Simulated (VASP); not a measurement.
# A VASP 6.6.1 single-point calculation on Ca2Si

INCAR

```
GGA = PE
NBANDS = 19
LWAVE = .FALSE.
LASPH = .TRUE.
ISMEAR = -1
PREC = Accurate
LREAL = .FALSE.
IBRION = -1
SIGMA = 0.02
NELM = 51
IVDW = 12
ENCUT = 520
NSW = 0
ISIF = 2
LCHARG = .FALSE.
EDIFF = 1E-7
```

KPOINTS

```
KPOINTS created by Atomic Simulation Environment
0
Gamma
2 2 2
0 0 0
```

POSCAR

```
Si Ca
 1.0000000000000000
     0.0000000000000000    3.5797138339000001    3.5797138339000001
     3.4676687908999999    0.0000000000000000    3.5797138339000001
     3.4676687908999999    3.5797138339000001    0.0000000000000000
 Si  Ca
   1   2
Cartesian
  0.0000000000000000  0.0000000000000000  0.0000000000000000
  1.7338343954499997  1.7898569169500000  1.7898569169500000
  5.2015031863499992  5.3695707508500004  5.3695707508500012
```

The recommended PBE PAW datasets give the neutral cell 24 valence electrons.

Command

```
mpirun -np 1 vasp_std
```

OSZICAR

```
N       E                     dE             d eps       ncg     rms          rms(c)
DAV:   1     0.194323751497E+03    0.19432E+03   -0.11937E+04   152   0.115E+03
DAV:   2     0.920875756748E+00   -0.19340E+03   -0.18860E+03   158   0.329E+02
DAV:   3    -0.104564621036E+02   -0.11377E+02   -0.11328E+02   293   0.603E+01
DAV:   4    -0.108556571525E+02   -0.39920E+00   -0.39907E+00   213   0.121E+01
DAV:   5    -0.108776416967E+02   -0.21985E-01   -0.21984E-01   245   0.160E+00    0.603E+00
DAV:   6    -0.100671986744E+02    0.81044E+00   -0.20778E+00   167   0.380E+00    0.346E+00
DAV:   7    -0.995223032165E+01    0.11497E+00   -0.66151E-01   204   0.292E+00    0.118E+00
DAV:   8    -0.995437816758E+01   -0.21478E-02   -0.87418E-02   196   0.174E+00    0.275E-01
DAV:   9    -0.995424306974E+01    0.13510E-03   -0.61410E-03   197   0.436E-01    0.205E-01
DAV:  10    -0.995514264376E+01   -0.89957E-03   -0.31639E-03   196   0.368E-01    0.600E-02
DAV:  11    -0.995505817230E+01    0.84471E-04   -0.46371E-04   209   0.152E-01    0.269E-02
DAV:  12    -0.995505661199E+01    0.15603E-05   -0.72498E-05   229   0.602E-02    0.643E-03
DAV:  13    -0.995505955906E+01   -0.29471E-05   -0.92705E-06   234   0.142E-02    0.335E-03
DAV:  14    -0.995505929679E+01    0.26227E-06   -0.90573E-07   170   0.660E-03    0.133E-03
DAV:  15    -0.995505949466E+01   -0.19787E-06   -0.18043E-07   158   0.165E-03    0.194E-04
DAV:  16    -0.995505950661E+01   -0.11946E-07   -0.80885E-09   102   0.580E-04
   1 F= -.10795288E+02 E0= -.10795232E+02  d E =-.110700E-03
```

From OUTCAR

```
k-points           NKPTS =      4   k-points in BZ     NKDIM =      4   number of bands    NBANDS=     19

   NELECT =      24.0000    total number of electrons

   dimension x,y,z NGX =    40 NGY =   40 NGZ =   40
   dimension x,y,z NGXF=    80 NGYF=   80 NGZF=   80

  energy-cutoff  :      520.00
  volume of cell :       88.87
      direct lattice vectors                 reciprocal lattice vectors
     0.000000000  3.579713834  3.579713834    -0.144189088  0.139675969  0.139675969
     3.467668791  0.000000000  3.579713834     0.144189088 -0.139675969  0.139675969
     3.467668791  3.579713834  0.000000000     0.144189088  0.139675969 -0.139675969

 k-points in reciprocal lattice and weights: KPOINTS created by Atomic Simulation Env
   0.00000000  0.00000000  0.00000000       0.125
   0.50000000 -0.00000000 -0.00000000       0.500
   0.50000000  0.50000000  0.00000000       0.250
   0.00000000  0.50000000  0.50000000       0.125

 E-fermi :   2.8471

 k-point     1 :       0.0000    0.0000    0.0000
  band No.  band energies     occupation
      1     -37.9557      2.00000
      2     -37.9039      2.00000
      3     -19.0906      2.00000
      4     -19.0233      2.00000
      5     -19.0233      2.00000
      6     -18.8909      2.00000
      7     -18.8909      2.00000
      8     -18.8885      2.00000
      9      -3.9456      2.00000
     10       2.1458      2.00000
     11       2.1458      2.00000
     12       2.2515      2.00000
     13       4.3529      0.00000
     14       4.3881      0.00000
     15       4.5551      0.00000
     16       7.4769      0.00000
     17       7.5638      0.00000
     18       7.5638      0.00000
     19       8.3831      0.00000

 k-point     2 :       0.5000   -0.0000   -0.0000
  band No.  band energies     occupation
      1     -37.9295      2.00000
      2     -37.9295      2.00000
      3     -18.9988      2.00000
      4     -18.9965      2.00000
      5     -18.9668      2.00000
      6     -18.9639      2.00000
      7     -18.9617      2.00000
      8     -18.9585      2.00000
      9      -3.1890      2.00000
     10       0.6380      2.00000
     11       2.4752      2.00000
     12       2.6061      1.99999
     13       4.9351      0.00000
     14       5.0317      0.00000
     15       5.3538      0.00000
     16       5.6203      0.00000
     17       6.2836      0.00000
     18       6.3893      0.00000
     19       6.4209      0.00000

 k-point     3 :       0.5000    0.5000    0.0000
  band No.  band energies     occupation
      1     -37.9403      2.00000
      2     -37.9183      2.00000
      3     -19.1171      2.00000
      4     -19.0888      2.00000
      5     -19.0489      2.00000
      6     -18.8729      2.00000
      7     -18.8715      2.00000
      8     -18.8496      2.00000
      9      -2.9670      2.00000
     10       0.5802      2.00000
     11       2.6513      1.99989
     12       2.6980      1.99885
     13       2.9943      0.00127
     14       4.3431      0.00000
     15       5.1734      0.00000
     16       6.5525      0.00000
     17       6.5710      0.00000
     18       6.7007      0.00000
     19       6.7850      0.00000

 ...

  Total       1.00001    -0.45308    -0.45308    -0.00000     0.00000     0.00000
  in kB      18.02813    -8.16813    -8.16813    -0.00000     0.00000     0.00000
  external pressure =        0.56 kB  Pullay stress =        0.00 kB

 POSITION                                       TOTAL-FORCE (eV/Angst)
 -----------------------------------------------------------------------------------
      0.00000      0.00000      0.00000        -0.000000      0.000000     -0.000000
      1.73383      1.78986      1.78986        -0.000000     -0.000000     -0.000000
      5.20150      5.36957      5.36957         0.000000      0.000000      0.000000
 -----------------------------------------------------------------------------------
    total drift:                                0.000000     -0.000000      0.000000

  FREE ENERGIE OF THE ION-ELECTRON SYSTEM (eV)
  ---------------------------------------------------
  free  energy   TOTEN  =       -10.7952875982 eV

  energy  without entropy=      -10.7951768981  energy(sigma->0) =      -10.79523225
```

It converged. Results: gap between bands v and c on the k mesh 0.30 eV; least direct gap on the k mesh 0.30 eV; pressure 0.1 GPa. Band v is the last that the valence electrons fill when counted band by band, and c is the next.

On sound settings PBE gives a gap of 0.41 eV on its mesh and a pressure of 1.4 GPa for the intended cell.

The run took about 7.7 s on one core of a shared host (Intel Xeon 6975P-C) and held 0.23 GiB at most.
